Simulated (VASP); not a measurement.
Consider the following.

```
Cu2LiP2
1.0
   -1.92541     1.92541     4.73259
    1.92541    -1.92541     4.73259
    1.92541     1.92541    -4.73259
Li Cu P
1 2 2
Direct
  0.00000   0.00000   0.00000
  0.75000   0.25000   0.50000
  0.25000   0.75000   0.50000
  0.61266   0.61266   0.00000
  0.38734   0.38734   0.00000
```

Computed with PBE GGA, VASP's PBE PAW potentials (set 64) (plane waves; VASP 6.6.1). Run with 520 eV cut-off, 10×10×10 Γ-centred mesh, second-order Methfessel-Paxton smearing of 0.30 eV, potentials Li_sv Cu P.

### Question
Which forces act on the atoms, in eV/Å?

### Answer

```tsv
atom	Fx	Fy	Fz
Li1	0.000	0.000	0.000
Cu2	0.000	0.000	0.000
Cu3	0.000	0.000	0.000
P4	0.000	0.000	-0.052
P5	0.000	0.000	0.052
```

### Question
Give the stress tensor in GPa (positive for a compressed cell).

### Answer

```
3.10  0.00  0.00
0.00  3.10  0.00
0.00  0.00  3.19
```
The pressure is its mean diagonal, 3.13 GPa.

The structure comes from a computed database's Cu2LiP2 entry (I4/mmm); how it stands against other phases isn't given here. The cell was not relaxed at this level. The run is one of a series of settings (ISMEAR = 2, SIGMA = 0.3 against the base run), some of them coarse on purpose. The electron count is odd and the run is not spin-polarised, which forces a metal.
